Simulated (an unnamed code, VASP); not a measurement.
## Code comparison for LaCo5 (P1, 6 atoms in the cell)

Self-consistent single point, at a second geometry (atoms moved at random). First geometry:

```xyz
6
Lattice="5.0227 0.0000 0.0000 -2.5113 4.3498 0.0000 0.0000 0.0000 3.9604" Properties=species:S:1:pos:R:3 pbc="T T T"
La     0.0000     0.0000     0.0000
Co     0.0000     2.8998     0.0000
Co     2.5113     1.4499     0.0000
Co     2.5113     0.0000     1.9802
Co     1.2557     2.1749     1.9802
Co    -1.2557     2.1749     1.9802
```
The runs started spin-polarised (each program seeds the moments in its own way) and ended with the Co moments ferromagnetically aligned and a small opposite moment on La.

Second geometry:
```yaml
crystal:
  lattice:
    - [5.02268, 0.00000, 0.00000]
    - [-2.51134, 4.34977, 0.00000]
    - [0.00000, 0.00000, 3.96039]
  atoms:
    - { symbol: La, position: [0.99597, 0.98648, 0.00436] }
    - { symbol: Co, position: [0.35139, 0.67620, 0.99548] }
    - { symbol: Co, position: [0.67056, 0.33119, 0.01613] }
    - { symbol: Co, position: [0.49914, 0.01057, 0.48557] }
    - { symbol: Co, position: [0.49055, 0.49618, 0.49994] }
    - { symbol: Co, position: [0.99240, 0.49938, 0.49852] }
```

Shared settings, as the unnamed code writes them: kpoints.mp_grid.grid = 5 5 6; scf.occupations.method = fermi_dirac; scf.occupations.width = 0.05 eV. Potentials and cutoffs stand in the table.

```json
[
 {"code": "VASP", "model": "LDA (PZ), VASP's LDA PAW potentials (set 64)", "ΔF from the first geometry (meV/atom)": "9.7", "pressure (GPa)": "-11.68", "largest force (eV/Å)": "0.571", "size of the net moment (μB/atom)": "1.09", "cutoff": "300 eV"},
 {"code": "unnamed code", "model": "LDA (PW92), PAW files made with PBE", "ΔF from the first geometry (meV/atom)": "9.9", "pressure (GPa)": "-11.19", "largest force (eV/Å)": "0.590", "size of the net moment (μB/atom)": "1.11", "cutoff": "default"}
]
```

Size of the force on each atom (eV/Å): Sizes of forces hide their directions.

| code | La1 | Co2 | Co3 | Co4 | Co5 | Co6 |
|---|---|---|---|---|---|---|
| VASP | 0.434 | 0.167 | 0.510 | 0.571 | 0.114 | 0.352 |
| unnamed code | 0.444 | 0.172 | 0.516 | 0.590 | 0.117 | 0.360 |

On the unnamed code's run: the magnetic order is the one reached from its spin-polarised start; others were not searched systematically.

The spread over the programs that give each value: ΔF from the first geometry within 0.2 meV/atom; pressure within 0.49 GPa; largest force within 0.019 eV/Å; size of the net moment within 0.02 μB/atom.

The unnamed code's pressure is given at a fixed set of plane waves, as the other plane-wave codes print theirs; with its correction for the finite basis it is -11.12 GPa. The same LDA comes in different parametrisations, which differ slightly.

VASP's run is marked for a possible Pulay error in its stress at this cutoff; no cutoff test was made.

The starting cell comes from a database of computed structures (which also holds hypothetical and non-ambient phases and stackings), without a prior relaxation at this level. For this run, on top of that: atoms moved at random.

Keys are those of the unnamed code.
